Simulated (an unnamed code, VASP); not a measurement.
**Pt (110): VASP beside the unnamed code**

One calculation is typed for both programs; each brings its own data sets. How far apart do they land? Of the first pair: The cell is taken from a series of runs on this material, whose earlier steps may have relaxed, scaled, displaced or heated it; both programs get it as it stands.

Main program and level: unnamed code; plane waves, with VASP 6.6.1 beside it; PBE.

### Step 1. The structure

The cell holds 10 atoms: 10 Pt. Its edges and angles: a = 2.772 Å, b = 3.920 Å, c = 28.473 Å, α = 90.0°, β = 90.0°, γ = 90.0°. Vacuum lies along c.

Coordinates:

```xyz
10
Lattice="2.7719 0.0000 0.0000 0.0000 3.9200 0.0000 0.0000 0.0000 28.4734" Properties=species:S:1:pos:R:3
Pt    1.3859    1.9600    8.0000
Pt    0.0000    3.9200    9.3859
Pt    1.3859    1.9600   10.7719
Pt    0.0000    3.9200   12.1578
Pt    1.3859    1.9600   13.5437
Pt    0.0000    3.9200   14.9296
Pt    1.3859    1.9600   16.3156
Pt    0.0000    3.9200   17.7015
Pt    1.3859    1.9600   19.0874
Pt    0.0000    3.9200   20.4734
```

### Step 2. VASP: single point, PBE, pair 1

A single point takes one fixed geometry, so differences don't come from the geometry; what else differs is listed under the comparison.

Lines of VASP's logs that name or quote its potential files are left out.

The input, INCAR:

```
SYSTEM = Pt
PREC = Accurate
ENCUT = 400
EDIFF = 1E-06
NELM = 120
ISMEAR = 1
SIGMA = 0.1
LREAL = .FALSE.
ALGO = Normal
GGA = PE
NBANDS = 62
LASPH = .TRUE.
LORBIT = 11
LWAVE = .FALSE.
LCHARG = .FALSE.
ISIF = 2
LDIPOL = .TRUE.
IDIPOL = 3
DIPOL = 0.5 0.5 0.5
LVHAR = .TRUE.
GGA_COMPAT = .FALSE.
NELMDL = -8
KPAR = 2
```

The input, POSCAR:

```
Pt
1.0
    2.7718585823      0.0000000000      0.0000000000
    0.0000000000      3.9200000000      0.0000000000
    0.0000000000      0.0000000000     28.4733636201
Pt
10
Direct
    0.5000000000      0.5000000000      0.2809643464
    0.0000000000      1.0000000000      0.3296389361
    0.5000000000      0.5000000000      0.3783135258
    0.0000000000      1.0000000000      0.4269881155
    0.5000000000      0.5000000000      0.4756627052
    0.0000000000      1.0000000000      0.5243372948
    0.5000000000      0.5000000000      0.5730118845
    0.0000000000      1.0000000000      0.6216864742
    0.5000000000      0.5000000000      0.6703610639
    0.0000000000      1.0000000000      0.7190356536
```

The input, KPOINTS:

```
Automatic mesh
0
Gamma
12 10 1
0 0 0
```

PAW data sets: Pt (PBE family, release 64).

On the command line:

```console
$ mpirun -np 2 vasp_std
```

Numbers of over 12 decimals in the logs are rounded to 6 here.

The log of the run:

```text
[banner, memory and clock lines left out]
running    2 mpi-ranks, on    1 nodes
 distrk:  each k-point on    1 cores,    2 groups
 distr:  one band on    1 cores,    1 groups

 POSCAR found type information on POSCAR Pt
 POSCAR found :  1 types and      10 ions
 LDA part: xc-table for (Slater+PW92), standard interpolation
 POSCAR, INCAR and KPOINTS ok, starting setup
 FFT: planning ... GRIDC
 FFT: planning ... GRID_SOFT
 FFT: planning ... GRID
 WAVECAR not read
 entering main loop
       N       E                     dE             d eps       ncg     rms          rms(c)
DAV:   1     0.589548288035E+03    0.58955E+03   -0.41012E+04  5240   0.116E+03
DAV:   2    -0.292469599864E+02   -0.61880E+03   -0.57667E+03  6192   0.273E+02
DAV:   3    -0.610173440648E+02   -0.31770E+02   -0.29517E+02  6192   0.563E+01
DAV:   4    -0.620498485918E+02   -0.10325E+01   -0.10114E+01  6328   0.101E+01
DAV:   5    -0.620804322535E+02   -0.30584E-01   -0.30478E-01  6292   0.171E+00
DAV:   6    -0.620816310105E+02   -0.11988E-02   -0.11987E-02  6712   0.327E-01
DAV:   7    -0.620816655695E+02   -0.34559E-04   -0.34557E-04  6226   0.545E-02
DAV:   8    -0.620816671019E+02   -0.15324E-05   -0.15326E-05  5530   0.106E-02    0.367E+01
DAV:   9    -0.690078946548E+02   -0.69262E+01   -0.36669E+01  5772   0.330E+01    0.411E+01
DAV:  10    -0.636950611001E+02    0.53128E+01   -0.41197E+01  6294   0.393E+01    0.235E+01
DAV:  11    -0.735725955362E+02   -0.98775E+01   -0.66629E+01  5626   0.471E+01    0.337E+01
DAV:  12    -0.610017905664E+02    0.12571E+02   -0.11622E+01  5520   0.240E+01    0.145E+01
DAV:  13    -0.589045555503E+02    0.20972E+01   -0.95191E+00  5532   0.224E+01    0.981E+00
DAV:  14    -0.583211811783E+02    0.58337E+00   -0.20117E+00  5514   0.873E+00    0.461E+00
[...]
DAV:  27    -0.582310115895E+02   -0.14918E-04   -0.27601E-06  3718   0.766E-03    0.454E-03
DAV:  28    -0.582310218912E+02   -0.10302E-04   -0.13338E-06  3634   0.329E-03    0.303E-03
DAV:  29    -0.582310259556E+02   -0.40644E-05   -0.26741E-07  3554   0.213E-03    0.418E-03
DAV:  30    -0.582310357586E+02   -0.98031E-05   -0.27010E-06  3454   0.633E-03    0.707E-03
DAV:  31    -0.582310371834E+02   -0.14248E-05   -0.18303E-07  3212   0.183E-03    0.469E-03
DAV:  32    -0.582310402176E+02   -0.30342E-05   -0.32683E-07  3210   0.226E-03    0.141E-03
DAV:  33    -0.582310416700E+02   -0.14524E-05   -0.10085E-07  3202   0.114E-03    0.861E-04
DAV:  34    -0.582310422527E+02   -0.58270E-06   -0.19899E-08  3072   0.399E-04
   1 F= -.58231042E+02 E0= -.58230636E+02  d E =-.121951E-02
```

Hardware: 2 MPI ranks of AMD EPYC 7R13 (Zen 3), shared host.

OUTCAR, selected parts (step 2):

```text
ion  position               nearest neighbor table
   1  0.500  0.500  0.281-   2 2.77   2 2.77   2 2.77   2 2.77   3 2.77
   2  0.000  0.000  0.330-   1 2.77   1 2.77   1 2.77   1 2.77   3 2.77   3 2.77   3 2.77   3 2.77
                             4 2.77
   3  0.500  0.500  0.378-   4 2.77   4 2.77   4 2.77   4 2.77   2 2.77   2 2.77   2 2.77   2 2.77
                             5 2.77   1 2.77
   4  0.000  0.000  0.427-   6 2.77   5 2.77   3 2.77   3 2.77   5 2.77   3 2.77   5 2.77   3 2.77
                             5 2.77   2 2.77
   5  0.500  0.500  0.476-   7 2.77   6 2.77   6 2.77   6 2.77   6 2.77   4 2.77   4 2.77   4 2.77
                             4 2.77   3 2.77
   6  0.000  0.000  0.524-   4 2.77   5 2.77   5 2.77   5 2.77   5 2.77   7 2.77   7 2.77   7 2.77
                             7 2.77   8 2.77
   7  0.500  0.500  0.573-   5 2.77   6 2.77   8 2.77   6 2.77   8 2.77   6 2.77   8 2.77   6 2.77
                             8 2.77   9 2.77
   8  0.000  0.000  0.622-   7 2.77   7 2.77   7 2.77   7 2.77   9 2.77   9 2.77   9 2.77   9 2.77
                             6 2.77  10 2.77
   9  0.500  0.500  0.670-  10 2.77  10 2.77  10 2.77  10 2.77   8 2.77   8 2.77   8 2.77   8 2.77
                             7 2.77
  10  0.000  0.000  0.719-   9 2.77   9 2.77   9 2.77   9 2.77   8 2.77

  LATTYP: Found a simple orthorhombic cell.
 ALAT       =     2.7718585823
 B/A-ratio  =     1.4142135623
 C/A-ratio  =    10.2723002544

 Subroutine GETGRP returns: Found  8 space group operations
 (whereof  4 operations were pure point group operations)

The static configuration has the point symmetry C_2v.
 The point group associated with its full space group is D_2h.

 Found     42 irreducible k-points:

   k-points           NKPTS =     42   k-points in BZ     NKDIM =     42   number of bands    NBANDS=     62

   dimension x,y,z NGX =    18 NGY =   28 NGZ =  192
   dimension x,y,z NGXF=    36 NGYF=   56 NGZF=  384

   ENCUT  =  400.0 eV  29.40 Ry    5.42 a.u.   4.52  6.39 46.43*2*pi/ulx,y,z

   NELECT =     100.0000    total number of electrons

 k-points in reciprocal lattice and weights: Automatic mesh
   0.00000000  0.00000000  0.00000000       0.008
   0.08333333  0.00000000  0.00000000       0.017
   0.16666667  0.00000000  0.00000000       0.017
   0.25000000  0.00000000  0.00000000       0.017
   0.33333333  0.00000000  0.00000000       0.017
   0.41666667  0.00000000  0.00000000       0.017
   0.50000000  0.00000000  0.00000000       0.008
   0.00000000  0.10000000  0.00000000       0.017
   0.08333333  0.10000000  0.00000000       0.033
[...]
0.41666667  0.50000000  0.00000000       0.017
   0.50000000  0.50000000  0.00000000       0.008

 dipolmoment           0.000000      0.000000      0.000000 electrons x Angstroem

 average (electrostatic) potential at core
       1 -70.5177       2 -71.3128       3 -71.5024       4 -71.4002       5 -71.4145
       6 -71.4145       7 -71.4002       8 -71.5024       9 -71.3128      10 -70.5177

 E-fermi :   2.7399

 k-point     1 :       0.0000    0.0000    0.0000
  band No.  band energies     occupation
    ...
     47       2.0847      2.00000
     48       2.2379      2.00000
     49       2.4548      2.00042
     50       2.7094      1.49073
     51       2.7513      0.80919
     52       2.7976      0.18170
     53       2.8157      0.04292
     54       3.0748     -0.00002
     55       3.2149     -0.00000
     56       3.9258     -0.00000
    ...

 k-point     2 :       0.0833    0.0000    0.0000
  band No.  band energies     occupation
    ...
     48       2.2994      2.00000
     49       2.3862      2.00001
     50       2.5218      2.00854
     51       2.6389      2.05222
     52       2.6978      1.64810
     53       2.8746     -0.06704
     54       3.0109     -0.00086
     55       3.2104     -0.00000
     56       3.9944     -0.00000
     57       5.4099      0.00000
    ...

 k-point     3 :       0.1667    0.0000    0.0000
  band No.  band energies     occupation
    ...
     47       1.9409      2.00000
     48       2.1661      2.00000
     49       2.1911      2.00000
     50       2.4281      2.00010
     51       2.5505      2.02216
     52       2.9167     -0.03136
     53       3.0299     -0.00032
     54       3.1554     -0.00000
     55       3.1957     -0.00000
     56       4.2056     -0.00000
    ...

  Total        0.7644148      3.7589178      4.6472038      0.0000000      0.0000000      0.0000000
  in kB        3.9586193     19.4660351     24.0661372      0.0000000      0.0000000      0.0000000
  external PRESSURE =      15.8302638 kB  Pullay stress =       0.0000000 kB

  energy-cutoff  :      400.00
  volume of cell :      309.38
      direct lattice vectors                 reciprocal lattice vectors
     2.771858582  0.000000000  0.000000000     0.360768766  0.000000000  0.000000000
     0.000000000  3.920000000  0.000000000     0.000000000  0.255102041  0.000000000
     0.000000000  0.000000000 28.473363620     0.000000000  0.000000000  0.035120543

 POSITION                                       TOTAL-FORCE (eV/Angst)
 -----------------------------------------------------------------------------------
      1.38593      1.96000      8.00000         0.000000      0.000000      0.479436
      0.00000      0.00000      9.38593         0.000000      0.000000     -1.135201
      1.38593      1.96000     10.77186         0.000000      0.000000     -0.036964
      0.00000      0.00000     12.15779         0.000000      0.000000      0.147511
      1.38593      1.96000     13.54372         0.000000      0.000000     -0.081863
      0.00000      0.00000     14.92965         0.000000      0.000000      0.081863
      1.38593      1.96000     16.31558         0.000000      0.000000     -0.147511
      0.00000      0.00000     17.70151         0.000000      0.000000      0.036964
      1.38593      1.96000     19.08743         0.000000      0.000000      1.135201
      0.00000      0.00000     20.47336         0.000000      0.000000     -0.479436
 -----------------------------------------------------------------------------------
    total drift:                                0.000000      0.000000      0.000000

  FREE ENERGIE OF THE ION-ELECTRON SYSTEM (eV)
  ---------------------------------------------------
  free  energy   TOTEN  =       -58.2310422527 eV

  energy  without entropy=      -58.2298227441  energy(sigma->0) =      -58.23063575

 vacuum level on the upper side and lower side of the slab         8.010         8.010

 total charge
# of ion       s       p       d       tot
------------------------------------------
    1        0.606   0.355   8.073   9.034
    2        0.633   0.573   8.005   9.210
    3        0.639   0.613   8.026   9.278
    4        0.639   0.611   8.053   9.302
    5        0.638   0.614   8.049   9.301
    6        0.638   0.614   8.049   9.301
    7        0.639   0.611   8.053   9.302
    8        0.639   0.613   8.026   9.278
    9        0.633   0.573   8.005   9.210
   10        0.606   0.355   8.073   9.034
--------------------------------------------------
tot          6.308   5.531  80.413  92.252

[... 3 further parts left out ...]
```

(Continued in part 2 of 3.)

[Lines on the potential files, build, host, timing and source positions are cut from VASP's logs without a mark.]

[Logs are printed without paths, hosts, clocks, repeated set-up lines and the standing remarks that a program may print on its own settings, such as how far it seeks lower states.]

[Hosts, paths, dates, database ids (printed as entryN), source tags and the programs' standing remarks are cut or masked in the printed files.]

[VASP runs that did not converge can be left out without a line of their own.]
